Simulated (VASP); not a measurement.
# CrCdInS4 in VASP: single point with r2SCAN

Aim: the single point of CrCdInS4 with r2SCAN.

Everything below comes from runs of VASP 6.6.1. Logs are shortened: lines on timing, memory, paths and dates and some standing lists are left out, and cuts for length are marked.

**1. The cell of the first run**

The typed cell holds 7 atoms: a = 3.891 Å, b = 3.891 Å, c = 12.648 Å, α = 90.00°, β = 90.00°, γ = 120.00°.

**2. Single point, r2SCAN**

POSCAR

```
CrCdInS4
1.0
    3.8913598200      0.0000000000      0.0000000000
   -1.9456799100      3.3700172000      0.0000000000
    0.0000000000      0.0000000000     12.6481620100
S Cr In Cd
4 1 1 1
Direct
    0.0000000000      0.0000000000      0.3420000000
    0.3333000000      0.6667000000      0.1020000000
    0.6667000000      0.3333000000      0.9230000000
    0.3333000000      0.6667000000      0.6110000000
    0.3333000000      0.6667000000      0.2860000000
    0.3333000000      0.6667000000      0.8040000000
    0.0000000000      0.0000000000      0.5370000000
```

INCAR.step1

```
SYSTEM = CrCdInS4
PREC = Accurate
ENCUT = 520
ISMEAR = -5
SIGMA = 0.1
LREAL = .FALSE.
LASPH = .TRUE.
NELM = 100
LMAXMIX = 4
GGA = PE
ALGO = Normal
EDIFF = 1E-4
LWAVE = .TRUE.
LCHARG = .FALSE.
```

INCAR.step2

```
SYSTEM = CrCdInS4
PREC = Accurate
ENCUT = 520
EDIFF = 1E-7
ISMEAR = -1
SIGMA = 0.1
LREAL = .FALSE.
LASPH = .TRUE.
NELM = 100
ALGO = Normal
ISIF = 2
LWAVE = .FALSE.
LCHARG = .FALSE.
LMAXMIX = 4
METAGGA = R2SCAN
LMIXTAU = .TRUE.
LORBIT = 11
ISTART = 1
```

KPOINTS

```
Automatic mesh
0
G
  7 7 2
  0 0 0
```

Potentials or basis: VASP PAW PBE potentials, release 64 (S, Cr_pv, In_d, Cd).

Command:

```console
> cat potpaw_PBE.64/S/POTCAR potpaw_PBE.64/Cr_pv/POTCAR potpaw_PBE.64/In_d/POTCAR potpaw_PBE.64/Cd/POTCAR > POTCAR
> cp INCAR.step1 INCAR
> mpirun -np 1 vasp_std > vasp.out
> cp INCAR.step2 INCAR
> mpirun -np 1 vasp_std > vasp.out
```

OUTCAR:

```text
SYSTEM = CrCdInS4
   PREC = Accurate
   ENCUT = 520
   EDIFF = 1E-7
   ISMEAR = -1
   LREAL = .FALSE.
   LASPH = .TRUE.
   NELM = 100
   ISIF = 2
   METAGGA = R2SCAN
   LORBIT = 11
   ISTART = 1

 ion  position               nearest neighbor table
   1  0.000  0.000  0.342-   5 2.36   5 2.36   5 2.36   7 2.47
   2  0.333  0.667  0.102-   5 2.33
   3  0.667  0.333  0.923-   6 2.70   6 2.70   6 2.70
   4  0.333  0.667  0.611-   7 2.43   7 2.43   7 2.43   6 2.44
   5  0.333  0.667  0.286-   2 2.33   1 2.36   1 2.36   1 2.36
   6  0.333  0.667  0.804-   4 2.44   3 2.70   3 2.70   3 2.70
   7  0.000  0.000  0.537-   4 2.43   4 2.43   4 2.43   1 2.47

  LATTYP: Found a hexagonal cell.
 ALAT       =     3.8913598200
 C/A-ratio  =     3.2503193215

  Lattice vectors:

 A1 = (   3.8913598200,   0.0000000000,   0.0000000000)
 A2 = (  -1.9456799100,   3.3700172000,   0.0000000000)
 A3 = (   0.0000000000,   0.0000000000,  12.6481620100)

Analysis of symmetry for initial positions (statically):
=====================================================================
 Subroutine PRICEL returns:
 Original cell was already a primitive cell.

 Routine SETGRP: Setting up the symmetry group for a
 hexagonal supercell.

 Subroutine GETGRP returns: Found  2 space group operations
 (whereof  2 operations were pure point group operations)
 out of a pool of 24 trial point group operations.

The static configuration has the point symmetry C_1h.

Analysis of symmetry for dynamics (positions and initial velocities):
=====================================================================
 Subroutine PRICEL returns:
 Original cell was already a primitive cell.

 Routine SETGRP: Setting up the symmetry group for a
 hexagonal supercell.

 Subroutine GETGRP returns: Found  2 space group operations
 (whereof  2 operations were pure point group operations)
 out of a pool of 24 trial point group operations.

The dynamic configuration has the point symmetry C_1h.

 Subroutine INISYM returns: Found  2 space group operations
 (whereof  2 operations are pure point group operations),
 and found     1 'primitive' translations

----------------------------------------------------------------------------------------

                                     Primitive cell

  volume of cell :     165.8674

  direct lattice vectors                    reciprocal lattice vectors
     3.891359820  0.000000000  0.000000000     0.256979577  0.148367195  0.000000000
    -1.945679910  3.370017200  0.000000000     0.000000000  0.296734391  0.000000000
     0.000000000  0.000000000 12.648162010     0.000000000  0.000000000  0.079062871

  length of vectors
     3.891359820  3.891360461 12.648162010     0.296734439  0.296734391  0.079062871

  position of ions in fractional coordinates (direct lattice)
     0.000000000  0.000000000  0.342000000
     0.333300000  0.666700000  0.102000000
     0.666700000  0.333300000  0.923000000
     0.333300000  0.666700000  0.611000000
     0.333300000  0.666700000  0.286000000
     0.333300000  0.666700000  0.804000000
     0.000000000  0.000000000  0.537000000

  ion indices of the primitive-cell ions
   primitive index   ion index
                 1           1
                 2           2
                 3           3
                 4           4
                 5           5
                 6           6
                 7           7

----------------------------------------------------------------------------------------

 KPOINTS: Automatic mesh

Automatic generation of k-mesh.
 Grid dimensions read from file:
 generate k-points for:    7    7    2

 Generating k-lattice:

  Cartesian coordinates                     Fractional coordinates (reciprocal lattice)
     0.036711368  0.021195314  0.000000000     0.142857143  0.000000000  0.000000000
     0.000000000  0.042390627  0.000000000     0.000000000  0.142857143  0.000000000
     0.000000000  0.000000000  0.039531435     0.000000000  0.000000000  0.500000000

  Length of vectors
     0.042390634  0.042390627  0.039531435

  Shift w.r.t. Gamma in fractional coordinates (k-lattice)
     0.000000000  0.000000000  0.000000000

 Subroutine IBZKPT returns following result:
 ===========================================

 Found     32 irreducible k-points:

 Following reciprocal coordinates:
            Coordinates               Weight
  0.000000  0.000000  0.000000      1.000000
  0.142857  0.000000  0.000000      4.000000
 -0.142857  0.142857  0.000000      2.000000
  0.285714  0.000000  0.000000      4.000000
 -0.285714  0.285714  0.000000      2.000000
  0.428571  0.000000  0.000000      4.000000
[... 16 lines left out ...]
 -0.428571  0.428571  0.500000      2.000000
  0.142857  0.142857  0.500000      2.000000
 [... further k-points ...]
   k-points           NKPTS =     32   k-points in BZ     NKDIM =     32   number of bands    NBANDS=     36
   number of dos      NEDOS =    301   number of ions     NIONS =      7
   total plane-waves  NPLWV =  86400
   dimension x,y,z NGX =    30 NGY =   30 NGZ =   96
   dimension x,y,z NGXF=    60 NGYF=   60 NGZF=  192
   ions per type =               4   1   1   1
   NGX,Y,Z   is equivalent  to a cutoff of  12.82, 12.82, 12.62 a.u.
   NGXF,Y,Z  is equivalent  to a cutoff of  25.63, 25.63, 25.24 a.u.
 SYSTEM =  CrCdInS4
   PREC   = accura    normal or accurate (medium, high low for compatibility)
   ISTART =      1    job   : 0-new  1-cont  2-samecut
   ICHARG =      0    charge: 1-file 2-atom 10-const
   ISPIN  =      1    spin polarized calculation?
   LNONCOLLINEAR =      F non collinear calculations
   LSORBIT =      F    spin-orbit coupling
   LASPH  =      T    aspherical Exc in radial PAW
   ENCUT  =  520.0 eV  38.22 Ry    6.18 a.u.   7.24  7.24 23.52*2*pi/ulx,y,z
   NELM   =    100;   NELMIN=  2; NELMDL=  0     # of ELM steps
   EDIFF  = 0.1E-06   stopping-criterion for ELM
   LREAL  =      F    real-space projection
   EDIFFG = 0.1E-05   stopping-criterion for IOM
   NSW    =      0    number of steps for IOM
   IBRION =     -1    ionic relax: 0-MD 1-quasi-New 2-CG
   NFREE  =      0    steps in history (QN), initial steepest desc. (CG)
   ISIF   =      2    stress and relaxation
   ISYM   =      2    0-nonsym 1-usesym 2-fastsym
   POTIM  = 0.5000    time-step for ionic-motion
   TEBEG  =    0.0;   TEEND  =   0.0 temperature during run
   PSTRESS=    0.0 pullay stress
   NELECT =      61.0000    total number of electrons
   NUPDOWN=      -1.0000    fix difference up-down
   EMIN   =  10.00;   EMAX   =-10.00  energy-range for DOS
   EFERMI =   0.00;   METHOD = LEGACY
   ISMEAR =    -1;   SIGMA  =   0.10  broadening in eV -4-tet -1-fermi 0-gaus
   EFERMI_NEDOS =   21; number of points for ismear=-14 and -15
   IALGO  =     38    algorithm
   IMIX   =      4    mixing-type and parameters
     AMIX     =   0.40;   BMIX     =  1.00
     AMIX_MAG =   1.60;   BMIX_MAG =  1.00
  volume/ion in A,a.u.               =      23.70       159.90
  Fermi-wavevector in a.u.,A,eV,Ry     =   1.172909  2.216477 18.717759  1.375716
  Thomas-Fermi vector in A             =   2.309331
   LORBIT       =     11    0 simple, 1 ext, 2 COOP (PROOUT), +10 PAW based schemes
   METAGGA = R2SCAN    functional components
   LHFCALC =     F    Hartree Fock is set to
   AEXX    =    0.0000 exact exchange contribution
   IVDW    =     0    specifies the selected vdW correction
   LEPSILON=     F    determine dielectric tensor
   LRPA    =     F    only Hartree local field effects (RPA)
 non-spin polarized calculation
  energy-cutoff  :      520.00
  volume of cell :      165.87
 maximum number of plane-waves:      4500
 NGX is ok and might be reduce to    30
   NGX = 15   NGY = 15   NGZ = 47

 number of electron      60.9999999 magnetization

 Free energy of the ion-electron system (eV)
  ---------------------------------------------------
  ext. energy  EPLUGINS =         0.00000000
  ---------------------------------------------------
  free energy    TOTEN  =       -90.56668849 eV

  energy without entropy =      -90.36761036  energy(sigma->0) =      -90.46714942

 E-fermi :   4.3906     XC(G=0):  -9.8797

 val. band max:        4.3895087905   @ k =   0.4286   0.0000   0.5000
 cond. band min:       4.3966684574   @ k =   0.4286   0.4286   0.0000
 fundamental gap:      0.0071596669
 Fermi energy:         4.3906265037

 k-point     1 :       0.0000    0.0000    0.0000
  band No.  band energies     occupation
      1     -40.6291      2.00000
      2     -40.4196      2.00000
      3     -40.4196      2.00000
      4     -12.3337      2.00000
      5     -11.6673      2.00000
      6     -11.6673      2.00000
[... 28 lines left out ...]
     35       6.5256      0.00000
     36       6.5257      0.00000

 k-point     2 :       0.1429    0.0000    0.0000
  band No.  band energies     occupation
      1     -40.6289      2.00000
      2     -40.4213      2.00000
      3     -40.4200      2.00000
      4     -12.2993      2.00000
      5     -11.7065      2.00000
      6     -11.6546      2.00000
[... 28 lines left out ...]
     35       6.3525      0.00000
     36       6.6156      0.00000

 k-point     3 :      -0.1429    0.1429    0.0000
  band No.  band energies     occupation
      1     -40.6289      2.00000
      2     -40.4214      2.00000
      3     -40.4200      2.00000
      4     -12.2993      2.00000
      5     -11.7065      2.00000
      6     -11.6546      2.00000
[... 28 lines left out ...]
     35       6.3524      0.00000
     36       6.6156      0.00000
[... 742 lines left out ...]
 k-point    23 :      -0.4286    0.4286    0.5000
  band No.  band energies     occupation
      1     -40.6282      2.00000
      2     -40.4284      2.00000
      3     -40.4217      2.00000
      4     -12.1746      2.00000
      5     -11.8496      2.00000
      6     -11.6330      2.00000
[... 28 lines left out ...]
     35       5.6389      0.00001
     36       6.0793      0.00000

 k-point    24 :       0.1429    0.1429    0.5000
  band No.  band energies     occupation
      1     -40.6286      2.00000
      2     -40.4239      2.00000
      3     -40.4210      2.00000
      4     -12.2466      2.00000
      5     -11.7641      2.00000
      6     -11.6437      2.00000
[... 28 lines left out ...]
     35       6.0706      0.00000
     36       6.8683      0.00000

 [... further k-points ...]
[... 5 lines left out ...]
  --------------------------------------------------------------------------------------
  -------------------------------------------------------------------------------------
  Total       -0.8270447     -0.8299898     -7.8512169     -0.0025502      0.0002825     -0.0004887
  in kB       -7.9887463     -8.0171944    -75.8379580     -0.0246337      0.0027284     -0.0047210
  external PRESSURE =     -30.6146329 kB  Pullay stress =       0.0000000 kB

 VOLUME and BASIS-vectors are now :
 -----------------------------------------------------------------------------
  energy-cutoff  :      520.00
  volume of cell :      165.87
      direct lattice vectors                 reciprocal lattice vectors
     3.891359820  0.000000000  0.000000000     0.256979577  0.148367195  0.000000000
    -1.945679910  3.370017200  0.000000000     0.000000000  0.296734391  0.000000000
     0.000000000  0.000000000 12.648162010     0.000000000  0.000000000  0.079062871

 POSITION                                       TOTAL-FORCE (eV/Angst)
 -----------------------------------------------------------------------------------
      0.00000      0.00000      4.32567        -0.001305      0.000753     -1.134247
     -0.00019      2.24679      1.29011         0.000044     -0.000025      3.651593
      1.94587      1.12323     11.67425        -0.000799      0.000461     -2.295988
     -0.00019      2.24679      7.72803         0.001596     -0.000921      0.274110
     -0.00019      2.24679      3.61737         0.001150     -0.000664     -2.845206
     -0.00019      2.24679     10.16912         0.000803     -0.000464      3.115447
      0.00000      0.00000      6.79206        -0.001488      0.000859     -0.765709
 -----------------------------------------------------------------------------------
    total drift:                               -0.000050      0.000029     -0.002144

  FREE ENERGIE OF THE ION-ELECTRON SYSTEM (eV)
  ---------------------------------------------------
  free  energy   TOTEN  =       -90.5666884876 eV

  energy  without entropy=      -90.3676103551  energy(sigma->0) =      -90.46714942

 total charge

# of ion       s       p       d       tot
------------------------------------------
    1        1.305   2.412   0.000   3.717
    2        1.369   2.214   0.000   3.583
    3        1.382   2.211   0.000   3.593
    4        1.326   2.471   0.000   3.797
    5        0.425   6.200   4.115  10.739
    6        0.826   0.591   9.903  11.320
    7        0.443   0.388   9.578  10.409
--------------------------------------------------
tot          7.075  16.487  23.596  47.158
```

Wall time 13 min (1 thread of Intel Xeon Platinum 8488C (Sapphire Rapids), shared host); peak memory 0.44 GiB.

What came out:

```yaml
Free_energy: -90.5667 eV
Pressure: -3.1 GPa
Largest_force: 3.652 eV/Å
Band_gap_on_the_k_mesh: zero (an odd number of electrons rules out a gap without spin polarisation)
Valence_electrons_inside_the_program's_atomic_spheres: S 3.72, 3.58, 3.59, 3.80; Cr 10.74; In 11.32; Cd 10.41
```

Forces on the atoms (eV/Å):
```
S   -0.001  0.001 -1.134
S    0.000  0.000  3.652
S   -0.001  0.000 -2.296
S    0.002 -0.001  0.274
Cr   0.001 -0.001 -2.845
In   0.001  0.000  3.115
Cd  -0.001  0.001 -0.766
```

Caveat: the stress differs along the axes, from -8 to -1 GPa; the PAW data sets were made with another functional, which shifts forces and pressure a little; spin-orbit coupling is left out, which moves the levels of the heavy elements; the run has no spin polarisation.
